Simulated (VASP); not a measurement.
A convergence study with VASP on La (dhcp): a few settings are varied, all else stays as given below, so the limit is that of these other settings. The cell's lengths are 1 % over those of the tabulated start and one atom is moved, so it is off equilibrium.

```
CELL_PARAMETERS angstrom
      1.90385    -3.29757     0.00000
      1.90385     3.29757     0.00000
      0.00000     0.00000    12.28160
ATOMIC_POSITIONS crystal
  La 0.00000 0.00000 0.50000
  La 0.00000 0.00000 0.00000
  La 0.33333 0.66667 0.25000
  La 0.68258 0.34925 0.75000
```

Computed with PBE GGA, VASP's PBE PAW potentials (set 64) (plane waves; VASP 6.6.1). The last row used: 900 eV cut-off, 8×8×2 Γ-centred mesh, first-order Methfessel-Paxton smearing of 0.10 eV, potentials La_s.

Energies of different potentials or hybrids have different zeros.

| setting | E (eV/atom) | pressure (GPa) | plane waves |
|---|---|---|---|
| ENCUT = 300, POTCAR La | -4.8798 | -1.14 | 1859 |
| ENCUT = 400, POTCAR La | ___ | ___ | 2812 |
| ENCUT = 520, POTCAR La | -4.8849 | -0.97 | 4178 |
| ENCUT = 700, POTCAR La | ___ | -0.97 | 6524 |
| ENCUT = 900, POTCAR La | -4.8868 | -0.98 | 9492 |
| ENCUT = 300, POTCAR La_s | -4.8317 | -0.78 | 1859 |
| ENCUT = 400, POTCAR La_s | -4.8321 | -0.77 | 2812 |
| ENCUT = 520, POTCAR La_s | -4.8319 | -0.77 | 4178 |
| ENCUT = 700, POTCAR La_s | -4.8319 | -0.77 | 6524 |
| ENCUT = 900, POTCAR La_s | -4.8319 | -0.77 | 9492 |

### Question
Complete the blanks.

### Answer

- ENCUT = 700, POTCAR La, E (eV/atom): -4.8862
- ENCUT = 400, POTCAR La, E (eV/atom): -4.8838
- ENCUT = 400, POTCAR La, pressure (GPa): -0.99

Left out are rungs that failed or repeat a setting and relaxations that didn't move; long series are thinned to 24 rows.

The compound is La in the dhcp structure. The cell was not relaxed at this level.
